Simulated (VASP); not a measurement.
# Si24SbO46 (a cell with a defect) in VASP: single point with PBEsol

Aim: the single point of Si24SbO46 (a cell with a defect) with PBEsol.

All numbers are computed with VASP 6.6.1; they aren't measurements. Logs are shortened: lines on timing, memory, paths and dates and some standing lists are left out, and cuts for length are marked.

## 1. The cell of the first run

The cell holds a defect, 71 atoms: a = 9.902 Å, b = 9.902 Å, c = 10.886 Å, α = 90.00°, β = 90.00°, γ = 120.00°.

## 2. Single point, PBEsol

File INCAR:

```
SYSTEM = Si24SbO46
PREC = Accurate ; ENCUT = 520
EDIFF = 1E-6 ; ISMEAR = -1
SIGMA = 0.05 ; LREAL = Auto
LASPH = .TRUE. ; NELM = 120
ALGO = Normal ; ISIF = 2
LWAVE = .FALSE. ; LCHARG = .FALSE.
GGA = PS ; NBANDS = 230
NELECT = 378.0 ; ISYM = 0
GGA_COMPAT = .FALSE.
```

File KPOINTS:

```
Automatic mesh
0
Gamma
  1 1 1
  0.25 0.25 0.25
```

File POSCAR:

```
Si24SbO46
1.0
    9.9016390000      0.0000000000      0.0000000000
   -4.9508190000      8.5750710000      0.0000000000
    0.0000000000      0.0000000000     10.8858800000
Si O Sb
24 46 1
Direct
    0.2338320000      0.9885280000      0.1625140000
    0.2323600000      0.9917650000      0.6739390000
    0.2539690000      0.5038300000      0.1686090000
    0.2163650000      0.4638530000      0.6547570000
    0.7354140000      0.0116940000      0.1636630000
    0.7394160000      0.0039910000      0.6712310000
    0.7351520000      0.4936610000      0.1590300000
    0.7268040000      0.5030800000      0.6590930000
    0.0011400000      0.2374070000      0.3402920000
    0.9987430000      0.2332480000      0.8419370000
    0.9964510000      0.7304560000      0.3295360000
    0.9843670000      0.7221210000      0.8392240000
    0.5025720000      0.2270400000      0.3219430000
    0.5062240000      0.2376020000      0.8300550000
    0.5133000000      0.7587760000      0.3337370000
    0.4883220000      0.7188320000      0.8183910000
    0.2656980000      0.2563360000      0.0005640000
    0.2294610000      0.2674550000      0.5355390000
    0.2537540000      0.7494470000      0.9957520000
    0.2534560000      0.7488710000      0.4980590000
    0.7742500000      0.2768130000      0.9974850000
    0.7565580000      0.2614440000      0.4989520000
    0.7451020000      0.7529870000      0.0007760000
    0.7860410000      0.7897940000      0.5026830000
    0.2030040000      0.1215720000      0.1046610000
    0.1863200000      0.1171680000      0.6260790000
    0.2082750000      0.6232720000      0.1049060000
    0.1945890000      0.6011430000      0.5892360000
    0.7054990000      0.1426220000      0.1018270000
    0.7079520000      0.1347370000      0.6100740000
    0.6903440000      0.6201300000      0.1071130000
    0.7316670000      0.6636700000      0.6141300000
    0.3612960000      0.0584590000      0.2718530000
    0.3818970000      0.0736230000      0.7664090000
    0.4029440000      0.6037510000      0.2553840000
    0.3669330000      0.5583180000      0.7490530000
    0.8800650000      0.0888660000      0.2588020000
    0.8562710000      0.0720600000      0.7883140000
    0.8535970000      0.5693430000      0.2750820000
    0.8584990000      0.5674310000      0.7690940000
    0.4256020000      0.2799750000      0.9417680000
    0.4214160000      0.7907670000      0.4420350000
    0.4039540000      0.7740780000      0.9184780000
    0.9188510000      0.3015180000      0.4335530000
    0.9382590000      0.2931260000      0.9559180000
    0.9391190000      0.8020620000      0.4383060000
    0.9077200000      0.7832740000      0.9417470000
    0.0969610000      0.1820590000      0.4254220000
    0.1358520000      0.2038090000      0.8924830000
    0.1287990000      0.6982810000      0.3860580000
    0.1063200000      0.6819330000      0.9045840000
    0.6259510000      0.1858140000      0.3913760000
    0.6493460000      0.2203450000      0.8855660000
    0.6645720000      0.7602250000      0.3918590000
    0.6143060000      0.6914090000      0.8931870000
    0.1066990000      0.3779560000      0.2464920000
    0.0596010000      0.3687310000      0.7395680000
    0.0683040000      0.8536220000      0.2169490000
    0.0782250000      0.8639910000      0.7447460000
    0.5851070000      0.3291750000      0.1957250000
    0.5704770000      0.3791370000      0.7327820000
    0.5753560000      0.8992890000      0.2349630000
    0.5756860000      0.8578070000      0.7178030000
    0.2996150000      0.4190820000      0.0619890000
    0.2921020000      0.9159810000      0.0541440000
    0.2732450000      0.9028500000      0.5670210000
    0.8166250000      0.4474290000      0.0491920000
    0.7913580000      0.4251760000      0.5601270000
    0.7705390000      0.9141640000      0.0605220000
    0.8221690000      0.9512320000      0.5681700000
    0.4820860000      0.4162930000      0.4495860000
```

Potentials or basis: VASP PAW PBE potentials, release 64 (Si, O, Sb).

Command:

```sh
$ cat potpaw_PBE.64/Si/POTCAR potpaw_PBE.64/O/POTCAR potpaw_PBE.64/Sb/POTCAR > POTCAR
$ mpirun -np 1 vasp_std > vasp.out
```

OUTCAR:

```text
SYSTEM = Si24SbO46
   PREC = Accurate
   ENCUT = 520
   EDIFF = 1E-6
   ISMEAR = -1
   LREAL = Auto
   LASPH = .TRUE.
   NELM = 120
   ISIF = 2
   GGA = PS
   NELECT = 378.0
   ISYM = 0

 ion  position               nearest neighbor table
   1  0.234  0.989  0.163-  33 1.62  25 1.62  58 1.62  65 1.63  11 3.06  13 3.06  17 3.07  19 3.07

   2  0.232  0.992  0.674-  26 1.61  59 1.61  66 1.63  34 1.63  14 3.09  18 3.13  12 3.14
   3  0.254  0.504  0.169-  56 1.61  35 1.61  27 1.62  64 1.62  19 3.08  17 3.11  15 3.12
   4  0.216  0.464  0.655-  57 1.64  28 1.64  36 1.66  18 2.39  10 3.01
   5  0.735  0.012  0.164-  62 1.61  29 1.61  37 1.62  69 1.63  15 3.00  21 3.05   9 3.12
   6  0.739  0.004  0.671-  30 1.62  70 1.62  63 1.62  38 1.62  24 3.01  10 3.06  22 3.10  16 3.11

   7  0.735  0.494  0.159-  60 1.61  31 1.62  39 1.63  67 1.63  21 2.95  23 3.05  13 3.06  11 3.09

   8  0.727  0.503  0.659-  61 1.63  68 1.63  32 1.64  40 1.65  14 3.07  12 3.09  22 3.09  24 3.10
                            71 3.12
   9  0.001  0.237  0.340-  48 1.61  44 1.62  56 1.62  37 1.62  18 3.01  22 3.08   5 3.12
  10  0.999  0.233  0.842-  57 1.61  45 1.61  49 1.62  38 1.62  21 2.99   4 3.01   6 3.06  17 3.07
[... 66 lines left out ...]
  69  0.771  0.914  0.061-  23 1.62   5 1.63
  70  0.822  0.951  0.568-  24 1.62   6 1.62
  71  0.482  0.416  0.450-  18 2.37  13 2.42   8 3.12  24 3.46

IMPORTANT INFORMATION: All symmetrisations will be switched off!
NOSYMM: (Re-)initialisation of all symmetry stuff for point group C_1.

----------------------------------------------------------------------------------------

                                     Primitive cell

  volume of cell :     924.2902

  direct lattice vectors                    reciprocal lattice vectors
     9.901639000  0.000000000  0.000000000     0.100993381  0.058308549  0.000000000
    -4.950819000  8.575071000  0.000000000     0.000000000  0.116617110  0.000000000
     0.000000000  0.000000000 10.885880000     0.000000000  0.000000000  0.091862119

  length of vectors
     9.901639000  9.901638825 10.885880000     0.116617108  0.116617110  0.091862119

  position of ions in fractional coordinates (direct lattice)
     0.233832000  0.988528000  0.162514000
     0.232360000  0.991765000  0.673939000
     0.253969000  0.503830000  0.168609000
     0.216365000  0.463853000  0.654757000
     0.735414000  0.011694000  0.163663000
     0.739416000  0.003991000  0.671231000
[... 63 lines left out ...]
     0.822169000  0.951232000  0.568170000
     0.482086000  0.416293000  0.449586000

  ion indices of the primitive-cell ions
   primitive index   ion index
                 1           1
                 2           2
                 3           3
                 4           4
[... 127 lines left out ...]
   ISYM   =      0    0-nonsym 1-usesym 2-fastsym
   POTIM  = 0.5000    time-step for ionic-motion
   TEBEG  =    0.0;   TEEND  =   0.0 temperature during run
   PSTRESS=    0.0 pullay stress
   NELECT =     378.0000    total number of electrons
   NUPDOWN=      -1.0000    fix difference up-down
   EMIN   =  10.00;   EMAX   =-10.00  energy-range for DOS
   EFERMI =   0.00;   METHOD = LEGACY
   ISMEAR =    -1;   SIGMA  =   0.05  broadening in eV -4-tet -1-fermi 0-gaus
   EFERMI_NEDOS =   21; number of points for ismear=-14 and -15
   IALGO  =     38    algorithm
   IMIX   =      4    mixing-type and parameters
     AMIX     =   0.40;   BMIX     =  1.00
     AMIX_MAG =   1.60;   BMIX_MAG =  1.00
  volume/ion in A,a.u.               =      13.02        87.85
  Fermi-wavevector in a.u.,A,eV,Ry     =   1.215167  2.296333 20.090783  1.476631
  Thomas-Fermi vector in A             =   2.350563
   LORBIT       =      0    0 simple, 1 ext, 2 COOP (PROOUT), +10 PAW based schemes
   GGA     = PS    functional components
   LHFCALC =     F    Hartree Fock is set to
   AEXX    =    0.0000 exact exchange contribution
   IVDW    =     0    specifies the selected vdW correction
   LEPSILON=     F    determine dielectric tensor
   LRPA    =     F    only Hartree local field effects (RPA)
 non-spin polarized calculation
  energy-cutoff  :      520.00
  volume of cell :      924.29
 maximum number of plane-waves:     24895
 NGX is ok and might be reduce to    80
   NGX = 37   NGY = 37   NGZ = 41

 number of electron     378.0000004 magnetization

 Free energy of the ion-electron system (eV)
  ---------------------------------------------------
  ext. energy  EPLUGINS =         0.00000000
  ---------------------------------------------------
  free energy    TOTEN  =      -568.57442511 eV

  energy without entropy =     -568.57442511  energy(sigma->0) =     -568.57442511

 E-fermi :   5.9585     XC(G=0):  -9.4474

 val. band max:        4.6874539101   @ k =   0.2500   0.2500   0.2500
 cond. band min:       7.3239401740   @ k =  -0.2500  -0.2500   0.2500
 fundamental gap:      2.6364862639
 Fermi energy:         5.9585004682

 k-point     1 :       0.2500    0.2500    0.2500
  band No.  band energies     occupation
      1     -18.0950      2.00000
      2     -17.9728      2.00000
      3     -17.9271      2.00000
      4     -17.8238      2.00000
      5     -17.7551      2.00000
      6     -17.6696      2.00000
[... 1213 lines left out ...]
    200       9.3692      0.00000
    201       9.5218      0.00000
 [bands above 201 left out]

------------------------ aborting loop because EDIFF is reached ----------------------------------------

  FORCE on cell =-STRESS in cart. coord.  units (eV):
  Direction    XX          YY          ZZ          XY          YZ          ZX
  --------------------------------------------------------------------------------------
  -------------------------------------------------------------------------------------
  Total       24.5624135     15.1602980     20.4397038      2.9922301     -7.0255204     -4.0200819
  in kB       42.5768242     26.2790683     35.4304627      5.1867727    -12.1781334     -6.9684650
  external PRESSURE =      34.7621184 kB  Pullay stress =       0.0000000 kB

 VOLUME and BASIS-vectors are now :
 -----------------------------------------------------------------------------
  energy-cutoff  :      520.00
  volume of cell :      924.29
      direct lattice vectors                 reciprocal lattice vectors
     9.901639000  0.000000000  0.000000000     0.100993381  0.058308549  0.000000000
    -4.950819000  8.575071000  0.000000000     0.000000000  0.116617110  0.000000000
     0.000000000  0.000000000 10.885880000     0.000000000  0.000000000  0.091862119

 POSITION                                       TOTAL-FORCE (eV/Angst)
 -----------------------------------------------------------------------------------
     -2.57870      8.47670      1.76911        -0.014706     -0.008068     -0.003579
     -2.60930      8.50446      7.33642        -0.012338      0.002987     -0.022552
      0.02034      4.32038      1.83546         0.001416     -0.006066      0.013619
     -0.15408      3.97757      7.12761         0.041277     -0.024546     -0.048249
      7.22391      0.10028      1.78162         0.000039      0.000729     -0.017729
      7.30167      0.03422      7.30694        -0.021359     -0.007147      0.008348
[... 63 lines left out ...]
      3.43144      8.15688      6.18503        -0.009103      0.032196      0.008567
      2.71245      3.56974      4.89414         0.046237      0.164098      0.008720
 -----------------------------------------------------------------------------------
    total drift:                               -0.005103      0.012849     -0.003344

  FREE ENERGIE OF THE ION-ELECTRON SYSTEM (eV)
  ---------------------------------------------------
  free  energy   TOTEN  =      -568.5744251122 eV

  energy  without entropy=     -568.5744251121  energy(sigma->0) =     -568.57442511
```

It took 1.7 h on 1 thread of Intel Xeon 8259CL, shared host; peak memory 1.5 GiB.

Results:

* Free energy: -568.5744 eV
* Largest force: 0.171 eV/Å

Forces in eV/Å, atoms in the order of the input:
```
Si  -0.015 -0.008 -0.004
Si  -0.012  0.003 -0.023
Si   0.001 -0.006  0.014
Si   0.041 -0.025 -0.048
Si   0.000  0.001 -0.018
Si  -0.021 -0.007  0.008
Si  -0.015  0.001  0.018
Si  -0.016  0.030  0.009
Si   0.018  0.005 -0.038
Si   0.021 -0.029  0.005
Si  -0.002 -0.018  0.003
Si   0.004  0.000  0.016
Si  -0.025 -0.065 -0.022
Si   0.010 -0.032  0.018
Si   0.011 -0.029 -0.001
Si   0.005 -0.014 -0.016
Si   0.004  0.015  0.004
Si  -0.054 -0.027  0.057
Si   0.020  0.013  0.002
Si  -0.002  0.011  0.006
Si  -0.004  0.013 -0.007
Si   0.021  0.005  0.015
Si  -0.016  0.022  0.008
Si   0.010  0.027 -0.011
O   -0.022  0.008  0.011
O   -0.021  0.005  0.024
O   -0.011  0.004  0.021
O   -0.010 -0.012  0.019
O   -0.022  0.000  0.018
O   -0.023  0.023 -0.008
O   -0.030  0.004  0.009
O   -0.017 -0.002  0.013
O    0.012 -0.019  0.029
O    0.013 -0.017 -0.002
O    0.028  0.015  0.004
O   -0.004 -0.034 -0.023
O    0.010 -0.018  0.005
O    0.009 -0.014  0.015
O    0.001 -0.017  0.019
O   -0.002 -0.041  0.000
O    0.022  0.001  0.007
O    0.016  0.006  0.013
O    0.010  0.008  0.007
O    0.002  0.026  0.011
O    0.025  0.011  0.021
O    0.021 -0.003  0.005
O    0.021  0.006  0.001
O    0.030 -0.028  0.008
O    0.021 -0.014 -0.014
O    0.023 -0.012 -0.005
O    0.004 -0.016 -0.013
O    0.010 -0.035 -0.002
O    0.015 -0.009 -0.012
O    0.013  0.001 -0.011
O    0.013 -0.012 -0.006
O   -0.011 -0.007 -0.001
O   -0.039  0.021 -0.010
O   -0.021 -0.007 -0.027
O   -0.007 -0.001 -0.001
O   -0.018 -0.018 -0.008
O   -0.040  0.001 -0.031
O   -0.042  0.002 -0.004
O   -0.014  0.003 -0.009
O    0.000  0.015 -0.008
O    0.005  0.022 -0.012
O    0.009  0.017 -0.013
O    0.008  0.039 -0.025
O   -0.003  0.009 -0.026
O   -0.005  0.010 -0.004
O   -0.009  0.032  0.009
Sb   0.046  0.164  0.009
```

Levels at points of the mesh, in eV from the Fermi level:
```
           k point  band 186  band 187  band 188  band 189  band 190  band 191  band 192  band 193
(0.25, 0.25, 0.25)     -4.76     -3.03     -2.49     -1.27      1.42      1.56      1.83      2.17
```

Caveat: the k points lie up to 0.73 Å⁻¹ apart; the cell carries a net charge on a neutralising background, which shifts energy and pressure; the cell is charged against a uniform background, so pressure and absolute levels hang on convention; the PAW data sets were made with another functional, which shifts forces and pressure a little; spin-orbit coupling is left out, which moves the levels of the heavy elements.
